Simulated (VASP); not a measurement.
# Band gap of SnSe at several levels of theory

Aim: the gap of SnSe on one structure at many levels of theory. The starting structure is a cell with measured lattice constants from the literature and the atomic positions of a computed structure of the Materials Project. The atoms were first relaxed with LDA in that cell, in a run that isn't shown, and the relaxed structure is the one below. Meshes and data sets differ where the inputs say so.

Calculated with VASP 6.6.1; Kohn-Sham DFT with plane waves and PAW; LDA, PBE, r2SCAN, TB-mBJ, LDA + spin-orbit coupling, r2SCAN + spin-orbit coupling, TB-mBJ + spin-orbit coupling and HSE06.

## Step 1: Set-up

It takes space group Pnma (No. 62, orthorhombic). Conventional cell: a = 11.502 Å, b = 4.154 Å, c = 4.444 Å, α = 90.00°, β = 90.00°, γ = 90.00°. Nearest to Sn lie 5 Se at 2.75 to 3.35 Å. Nearest to Se lie 5 Sn at 2.75 to 3.35 Å. Farther neighbours and most contacts between anions are not listed.

## Step 2: Bands with LDA

LDA, the lowest rung, knows the local density alone.

INCAR

```
SYSTEM = SnSe
PREC = Accurate
ENCUT = 350
EDIFF = 1E-06
NELM = 100
ISMEAR = 0
SIGMA = 0.03
LREAL = .FALSE.
ALGO = Normal
GGA = CA
NBANDS = 61
LORBIT = 11
LWAVE = .FALSE.
LCHARG = .FALSE.
KPAR = 8
LASPH = .TRUE.
```

POSCAR

```
SnSe
1.0
   11.5022000000      0.0000000000      0.0000000000
    0.0000000000      4.1540000000      0.0000000000
    0.0000000000      0.0000000000      4.4445000000
Sn Se
4 4
Direct
    0.1186512327      0.7500000000      0.1103472981
    0.3813487673      0.2500000000      0.6103472981
    0.8813487673      0.2500000000      0.8896527019
    0.6186512327      0.7500000000      0.3896527019
    0.8557343357      0.7500000000      0.4773046476
    0.3557343357      0.7500000000      0.0226953524
    0.6442656643      0.2500000000      0.9773046476
    0.1442656643      0.2500000000      0.5226953524
```

KPOINTS

```
Automatic mesh
0
Gamma
2 6 6
0 0 0
```

KPOINTS_OPT

```
Line mode
8
Line-mode
Reciprocal
  0.00000000   0.00000000   0.00000000 GAMMA
  0.00000000   0.50000000   0.00000000 X

  0.00000000   0.50000000   0.00000000 X
  0.00000000   0.50000000   0.50000000 S

  0.00000000   0.50000000   0.50000000 S
  0.00000000   0.00000000   0.50000000 Y

  0.00000000   0.00000000   0.50000000 Y
  0.00000000   0.00000000   0.00000000 GAMMA

  0.00000000   0.00000000   0.00000000 GAMMA
  0.50000000   0.00000000   0.00000000 Z

  0.50000000   0.00000000   0.00000000 Z
  0.50000000   0.50000000   0.00000000 U

  0.50000000   0.50000000   0.00000000 U
  0.50000000   0.50000000   0.50000000 R

  0.50000000   0.50000000   0.50000000 R
  0.50000000   0.00000000   0.50000000 T

  0.50000000   0.00000000   0.50000000 T
  0.50000000   0.00000000   0.00000000 Z

  0.00000000   0.00000000   0.50000000 Y
  0.50000000   0.00000000   0.50000000 T

  0.50000000   0.50000000   0.00000000 U
  0.00000000   0.50000000   0.00000000 X

  0.00000000   0.50000000   0.50000000 S
  0.50000000   0.50000000   0.50000000 R
```

The projector-augmented-wave data sets are Sn_d and Se (LDA family, release 64).

Started as:

```
mpirun -np 8 vasp_std
```

The program printed:

```text
[banner, memory and clock lines left out]
running    8 mpi-ranks, on    1 nodes
 distrk:  each k-point on    1 cores,    8 groups
 distr:  one band on    1 cores,    1 groups

 POSCAR found type information on POSCAR SnSe
 POSCAR found :  2 types and       8 ions
|                                                                             |
|           W    W    AA    RRRRR   N    N  II  N    N   GGGG   !!!           |
|           W    W   A  A   R    R  NN   N  II  NN   N  G    G  !!!           |
|           W    W  A    A  R    R  N N  N  II  N N  N  G       !!!           |
|           W WW W  AAAAAA  RRRRR   N  N N  II  N  N N  G  GGG   !            |
|           WW  WW  A    A  R   R   N   NN  II  N   NN  G    G                |
|           W    W  A    A  R    R  N    N  II  N    N   GGGG   !!!           |
|                                                                             |
|     For optimal performance we recommend to set                             |
|       NCORE = 2 up to number-of-cores-per-socket                            |
|     NCORE specifies how many cores store one orbital (NPAR=cpu/NCORE).      |
|     This setting can greatly improve the performance of VASP for DFT.       |
|     The default, NCORE=1 might be grossly inefficient on modern             |
|     multi-core architectures or massively parallel machines. Do your        |
|     Unfortunately you need to use the default for GW and RPA                |
|     calculations (for HF NCORE is supported but not extensively tested      |
|     yet).                                                                   |
|                                                                             |

 LDA part: xc-table for (Slater(with rela. corr.)+CA(PZ))
 , standard interpolation
 POSCAR, INCAR and KPOINTS ok, starting setup
 FFT: planning ... GRIDC
 FFT: planning ... GRID_SOFT
 FFT: planning ... GRID
 WAVECAR not read
 entering main loop
       N       E                     dE             d eps       ncg     rms          rms(c)
DAV:   1     0.750167372762E+03    0.75017E+03   -0.28314E+04  4253   0.134E+03
DAV:   2     0.934433930241E+02   -0.65672E+03   -0.61790E+03  3936   0.426E+02
DAV:   3    -0.307516999172E+02   -0.12420E+03   -0.11902E+03  4560   0.156E+02
DAV:   4    -0.384981036156E+02   -0.77464E+01   -0.76597E+01  4552   0.422E+01
DAV:   5    -0.386907706666E+02   -0.19267E+00   -0.19253E+00  4539   0.718E+00    0.678E+00
DAV:   6    -0.379559524633E+02    0.73482E+00   -0.69887E-01  5245   0.459E+00    0.415E+00
DAV:   7    -0.379223496869E+02    0.33603E-01   -0.43276E-01  5104   0.198E+00    0.148E+00
DAV:   8    -0.379124997983E+02    0.98499E-02   -0.38723E-02  5104   0.114E+00    0.346E-01
DAV:   9    -0.379120064973E+02    0.49330E-03   -0.50240E-03  4593   0.428E-01    0.107E-01
DAV:  10    -0.379119264443E+02    0.80053E-04   -0.52572E-04  5004   0.121E-01    0.436E-02
DAV:  11    -0.379119513617E+02   -0.24917E-04   -0.17034E-04  4969   0.486E-02    0.257E-02
DAV:  12    -0.379119363799E+02    0.14982E-04   -0.31717E-05  4717   0.244E-02    0.650E-03
DAV:  13    -0.379119370503E+02   -0.67032E-06   -0.55361E-06  3750   0.822E-03
   1 F= -.37911937E+02 E0= -.37911937E+02  d E =-.897161E-27
 Start KPOINTS_OPT (optional k-point list driver)
k-point batch [1-32\96]
       N       E                     dE             ncg
DAV:   1     0.482037278661E+04   -0.36779E+05     4349
DAV:   2    -0.161258412292E+05   -0.20946E+05     3944
DAV:   3    -0.200229786885E+05   -0.38971E+04     4537
DAV:   4    -0.202585911876E+05   -0.23561E+03     4544
DAV:   5    -0.202644027897E+05   -0.58116E+01     4672
DAV:   6    -0.202646231291E+05   -0.22034E+00     5373
DAV:   7    -0.202646271835E+05   -0.40544E-02     5424
DAV:   8    -0.202646272861E+05   -0.10256E-03     5389
DAV:   9    -0.202646272871E+05   -0.99476E-06     2979
[...]
k-point batch [65-96\96]
       N       E                     dE             ncg
DAV:   1     0.500965567222E+04   -0.43661E+05     4360
DAV:   2    -0.160416572543E+05   -0.21051E+05     3952
DAV:   3    -0.199860757301E+05   -0.39444E+04     4592
DAV:   4    -0.202240347552E+05   -0.23796E+03     4576
DAV:   5    -0.202298824472E+05   -0.58477E+01     4625
DAV:   6    -0.202301127695E+05   -0.23032E+00     5485
DAV:   7    -0.202301168914E+05   -0.41219E-02     5420
DAV:   8    -0.202301169860E+05   -0.94571E-04     5472
DAV:   9    -0.202301169870E+05   -0.10592E-05     3017
DAV:  10    -0.202301169873E+05   -0.25352E-06     2627
```

The job ended after 88 s (8 MPI ranks of AMD EPYC 7R43, shared host; peak memory 3.1 GiB; 12 min of CPU time).

The logs omit lines about the potential files and the build; timing stands in the text.

OUTCAR, selected parts (step 2):

```text
ion  position               nearest neighbor table
   1  0.119  0.750  0.110-   6 2.75   8 2.79   8 2.79   3 3.57   3 3.57
   2  0.381  0.250  0.610-   8 2.75   6 2.79   6 2.79   4 3.57   4 3.57
   3  0.881  0.250  0.890-   7 2.75   5 2.79   5 2.79   1 3.57   1 3.57
   4  0.619  0.750  0.390-   5 2.75   7 2.79   7 2.79   2 3.57   2 3.57
   5  0.856  0.750  0.477-   4 2.75   3 2.79   3 2.79
   6  0.356  0.750  0.023-   1 2.75   2 2.79   2 2.79
   7  0.644  0.250  0.977-   3 2.75   4 2.79   4 2.79
   8  0.144  0.250  0.523-   2 2.75   1 2.79   1 2.79

  LATTYP: Found a simple orthorhombic cell.
 ALAT       =     4.1540000000
 B/A-ratio  =     1.0699325951
 C/A-ratio  =     2.7689455946

 Subroutine GETGRP returns: Found  8 space group operations
 (whereof  2 operations were pure point group operations)

The static configuration has the point symmetry S_2 .
 The point group associated with its full space group is D_2h.

 Found     32 irreducible k-points:

   k-points           NKPTS =     32   k-points in BZ     NKDIM =     32   number of bands    NBANDS=     61

   dimension x,y,z NGX =    70 NGY =   28 NGZ =   28
   dimension x,y,z NGXF=   140 NGYF=   56 NGZF=   56

   ENCUT  =  350.0 eV  25.72 Ry    5.07 a.u.  17.55  6.34  6.78*2*pi/ulx,y,z

   NELECT =      80.0000    total number of electrons

 k-points in reciprocal lattice and weights: Automatic mesh
   0.00000000  0.00000000  0.00000000       0.014
   0.50000000  0.00000000  0.00000000       0.014
   0.00000000  0.16666667  0.00000000       0.028
   0.50000000  0.16666667  0.00000000       0.028
   0.00000000  0.33333333  0.00000000       0.028
   0.50000000  0.33333333  0.00000000       0.028
   0.00000000  0.50000000  0.00000000       0.014
   0.50000000  0.50000000  0.00000000       0.014
   0.00000000  0.00000000  0.16666667       0.028
[...]
0.00000000  0.50000000  0.50000000       0.014
   0.50000000  0.50000000  0.50000000       0.014

 average (electrostatic) potential at core
       1-101.1996       2-101.1996       3-101.1996       4-101.1996       5 -58.8321
       6 -58.8321       7 -58.8321       8 -58.8321

 E-fermi :   5.6072

 k-point     1 :       0.0000    0.0000    0.0000
  band No.  band energies     occupation
    ...
     36       3.4991      2.00000
     37       3.7644      2.00000
     38       4.1870      2.00000
     39       4.6577      2.00000
     40       4.8389      2.00000
     41       5.9894      0.00000
     42       8.1030      0.00000
     43       8.2507      0.00000
     44       8.2833      0.00000
     45       8.5429      0.00000
    ...

 k-point     2 :       0.5000    0.0000    0.0000
  band No.  band energies     occupation
    ...
     36       3.2378      2.00000
     37       3.4839      2.00000
     38       3.4839      2.00000
     39       4.8152      2.00000
     40       4.8152      2.00000
     41       7.8414      0.00000
     42       7.8414      0.00000
     43       7.9399      0.00000
     44       7.9399      0.00000
     45       9.1252      0.00000
    ...

 k-point     3 :       0.0000    0.1667    0.0000
  band No.  band energies     occupation
    ...
     36       3.5931      2.00000
     37       3.7479      2.00000
     38       4.6156      2.00000
     39       4.6847      2.00000
     40       4.6930      2.00000
     41       6.1854      0.00000
     42       7.2426      0.00000
     43       8.0754      0.00000
     44       8.4227      0.00000
     45       8.4756      0.00000
    ...

  Total       -2.3407132     -2.7156971     -2.6120214      0.0000000     -0.0000000      0.0000000
  in kB      -17.6599095    -20.4890391    -19.7068400      0.0000000     -0.0000000      0.0000000
  external PRESSURE =     -19.2852629 kB  Pullay stress =       0.0000000 kB

  energy-cutoff  :      350.00
  volume of cell :      212.36
      direct lattice vectors                 reciprocal lattice vectors
    11.502200000  0.000000000  0.000000000     0.086939890  0.000000000  0.000000000
     0.000000000  4.154000000  0.000000000     0.000000000  0.240731825  0.000000000
     0.000000000  0.000000000  4.444500000     0.000000000  0.000000000  0.224997188

 POSITION                                       TOTAL-FORCE (eV/Angst)
 -----------------------------------------------------------------------------------
      1.36475      3.11550      0.49044         0.011326      0.000000     -0.003479
      4.38635      1.03850      2.71269        -0.011326     -0.000000     -0.003479
     10.13745      1.03850      3.95406        -0.011326     -0.000000      0.003479
      7.11585      3.11550      1.73181         0.011326     -0.000000      0.003479
      9.84283      3.11550      2.12138        -0.001270     -0.000000     -0.002159
      4.09173      3.11550      0.10087        -0.001270      0.000000      0.002159
      7.41047      1.03850      4.34363         0.001270     -0.000000     -0.002159
      1.65937      1.03850      2.32312         0.001270      0.000000      0.002159
 -----------------------------------------------------------------------------------
    total drift:                                0.000000      0.000000     -0.000000

  FREE ENERGIE OF THE ION-ELECTRON SYSTEM (eV)
  ---------------------------------------------------
  free  energy   TOTEN  =       -37.9119370503 eV

  energy  without entropy=      -37.9119370503  energy(sigma->0) =      -37.91193705

 total charge
# of ion       s       p       d       tot
------------------------------------------
    1        1.353   0.774   9.992  12.119
    2        1.353   0.774   9.992  12.119
    3        1.353   0.774   9.992  12.119
    4        1.353   0.774   9.992  12.119
    5        1.478   2.317   0.026   3.821
    6        1.478   2.317   0.026   3.821
    7        1.478   2.317   0.026   3.821
    8        1.478   2.317   0.026   3.821
--------------------------------------------------
tot         11.323  12.364  40.072  63.759

[... 3 further parts left out ...]
```

Spin-orbit coupling is off here; with elements this heavy it can split and shift levels by tenths of an eV.

LDA gives a least gap of 0.465 eV, and a least direct gap of 0.675 eV.

## Step 3: Bands with PBE

PBE, the usual starting point, adds the gradient of the density.

Edit INCAR of step 2 so:

```diff
@@ -9,3 +9,3 @@
 ALGO = Normal
-GGA = CA
+GGA = PE
 NBANDS = 61
```

POSCAR is that of step 2.

KPOINTS is that of step 2.

KPOINTS_OPT is that of step 2.

Potentials, in the order of the species: Sn_d and Se (PBE family, release 64).

Started as:

```
mpirun -np 8 vasp_std
```

The program printed:

```text
[banner, memory and clock lines left out]
running    8 mpi-ranks, on    1 nodes
[...]
[... a notice as in an earlier step ...]

 LDA part: xc-table for (Slater+PW92), standard interpolation
 POSCAR, INCAR and KPOINTS ok, starting setup
[...]
entering main loop
       N       E                     dE             d eps       ncg     rms          rms(c)
DAV:   1     0.750737062752E+03    0.75074E+03   -0.28357E+04  4271   0.134E+03
DAV:   2     0.966014633449E+02   -0.65414E+03   -0.61550E+03  3928   0.425E+02
DAV:   3    -0.258047553466E+02   -0.12241E+03   -0.11724E+03  4543   0.155E+02
DAV:   4    -0.332978904344E+02   -0.74931E+01   -0.74056E+01  4568   0.413E+01
[...]
DAV:  11    -0.327539755544E+02   -0.65245E-04   -0.16840E-04  5158   0.646E-02    0.246E-02
DAV:  12    -0.327539631255E+02    0.12429E-04   -0.22379E-05  4488   0.218E-02    0.822E-03
DAV:  13    -0.327539631629E+02   -0.37426E-07   -0.56164E-06  3867   0.723E-03
   1 F= -.32753963E+02 E0= -.32753963E+02  d E =-.936259E-22
 Start KPOINTS_OPT (optional k-point list driver)
k-point batch [1-32\96]
       N       E                     dE             ncg
DAV:   1     0.494965292094E+04   -0.36650E+05     4336
DAV:   2    -0.159303958907E+05   -0.20880E+05     3952
DAV:   3    -0.197591738017E+05   -0.38288E+04     4524
DAV:   4    -0.199843553802E+05   -0.22518E+03     4520
DAV:   5    -0.199896722138E+05   -0.53168E+01     4648
DAV:   6    -0.199898804557E+05   -0.20824E+00     5432
DAV:   7    -0.199898835002E+05   -0.30445E-02     5384
DAV:   8    -0.199898835778E+05   -0.77566E-04     5488
DAV:   9    -0.199898835786E+05   -0.78688E-06     3019
[...]
k-point batch [65-96\96]
       N       E                     dE             ncg
DAV:   1     0.518428300101E+04   -0.43486E+05     4387
DAV:   2    -0.158462575186E+05   -0.21031E+05     3960
DAV:   3    -0.197218199219E+05   -0.38756E+04     4569
DAV:   4    -0.199497270217E+05   -0.22791E+03     4592
DAV:   5    -0.199551392612E+05   -0.54122E+01     4630
DAV:   6    -0.199553587488E+05   -0.21949E+00     5487
DAV:   7    -0.199553626303E+05   -0.38815E-02     5417
DAV:   8    -0.199553627145E+05   -0.84149E-04     5507
DAV:   9    -0.199553627154E+05   -0.95021E-06     2958
```

The job ended after 87 s (8 MPI ranks; peak memory 3.5 GiB; 11 min of CPU time).

From OUTCAR (step 3):

```text
  Total        3.4396006      3.1597599      3.1677487      0.0000000     -0.0000000      0.0000000
  in kB       25.9506525     23.8393466     23.8996196      0.0000000     -0.0000000      0.0000000
  external PRESSURE =      24.5632062 kB  Pullay stress =       0.0000000 kB

 POSITION                                       TOTAL-FORCE (eV/Angst)
 -----------------------------------------------------------------------------------
      1.36475      3.11550      0.49044        -0.134917     -0.000000     -0.127811
      4.38635      1.03850      2.71269         0.134917      0.000000     -0.127811
     10.13745      1.03850      3.95406         0.134917      0.000000      0.127811
      7.11585      3.11550      1.73181        -0.134917      0.000000      0.127811
      9.84283      3.11550      2.12138         0.083188      0.000000     -0.103860
      4.09173      3.11550      0.10087         0.083188      0.000000      0.103860
      7.41047      1.03850      4.34363        -0.083188     -0.000000     -0.103860
      1.65937      1.03850      2.32312        -0.083188      0.000000      0.103860
 -----------------------------------------------------------------------------------
    total drift:                                0.000000      0.000000     -0.000000

  FREE ENERGIE OF THE ION-ELECTRON SYSTEM (eV)
  ---------------------------------------------------
  free  energy   TOTEN  =       -32.7539631629 eV

  energy  without entropy=      -32.7539631629  energy(sigma->0) =      -32.75396316

[... 2 parts as in an earlier step ...]

[... 1 further part left out ...]
[key lines of the parts left out:]
E-fermi :   5.7476
```

PBE gives a least gap of 0.536 eV, and a least direct gap of 0.725 eV. The least gap is +0.071 eV from that of LDA.

(Continued in part 2 of 3.)

[Lines on the potential files, build, host, timing and source positions are cut from VASP's logs without a mark.]

[Logs are printed without paths, hosts, clocks, repeated set-up lines and the standing remarks that a program may print on its own settings, such as how far it seeks lower states.]

[Hosts, paths, dates, database ids (printed as entryN), source tags and the programs' standing remarks are cut or masked in the printed files.]
